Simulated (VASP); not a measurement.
All values below come from LDA (Ceperley-Alder, Perdew-Zunger), VASP's LDA PAW potentials (set 64) (plane waves; VASP 6.6.1).

Input for VASP

File KPOINTS:
```
Automatic mesh
0
Gamma
8 8 8
0 0 0
```

### POSCAR
```
Cu3Au
1.0
  3.6748065101   0.0000000000   0.0000000000
  0.0000000000   3.6748065101   0.0000000000
  0.0000000000   0.0000000000   3.6748065101
Cu Au
3 1
direct
  0.0000000000   0.5000000000   0.5000000000
  0.5000000000   0.0000000000   0.5000000000
  0.5000000000   0.5000000000   0.0000000000
  0.0000000000   0.0000000000   0.0000000000
```

INCAR:
```
# general
SYSTEM  = Cu3Au
PREC    = Accurate
ENCUT   = 500
LREAL   = F
LASPH   = T

# electronic loop
EDIFF   = 1E-6
NELM    = 100
ALGO    = Normal
LMAXMIX = 6

# smearing
ISMEAR  = 1
SIGMA   = 0.1

# ions
IBRION  = 2
NSW     = 40
ISIF    = 3
EDIFFG  = -0.02

# output
LWAVE   = F
LCHARG  = F
```

POTCAR, in this order: Cu Au (LDA.64 set). Program: vasp_std.

Unless said otherwise, spin-orbit coupling is left out, though it shifts the bands of the heavy elements here.

### Question
Predict the energy per atom (σ→0), volume per atom, band gap (on the k-mesh).

### Answer

* **energy per atom (σ→0)**: -4.681 eV/atom
* **band gap (on the k-mesh)**: none (metal, semimetal or under 0.01 eV)
* **volume per atom**: 12.43 Å³/atom

OSZICAR:
```
...
DAV:   2    -0.187299053838E+02    0.61599E-02   -0.78238E-02  1960   0.693E+00    0.337E-01
DAV:   3    -0.187268854719E+02    0.30199E-02   -0.18029E-02  2024   0.405E+00    0.162E-01
DAV:   4    -0.187267210891E+02    0.16438E-03   -0.73284E-04  2766   0.469E-01    0.120E-01
DAV:   5    -0.187266284877E+02    0.92601E-04   -0.36338E-04  2884   0.483E-01    0.422E-02
DAV:   6    -0.187266089738E+02    0.19514E-04   -0.63814E-05  2796   0.151E-01    0.186E-02
DAV:   7    -0.187266071628E+02    0.18111E-05   -0.19882E-05  2774   0.711E-02    0.393E-03
DAV:   8    -0.187266071062E+02    0.56602E-07   -0.18015E-06  1144   0.162E-02
   3 F= -.18726607E+02 E0= -.18725592E+02  d E =-.164063E-03
```

The compound is Cu3Au in the L1_2 structure. This run relaxes it. Symmetry was kept, so distortions that lower it aren't found.
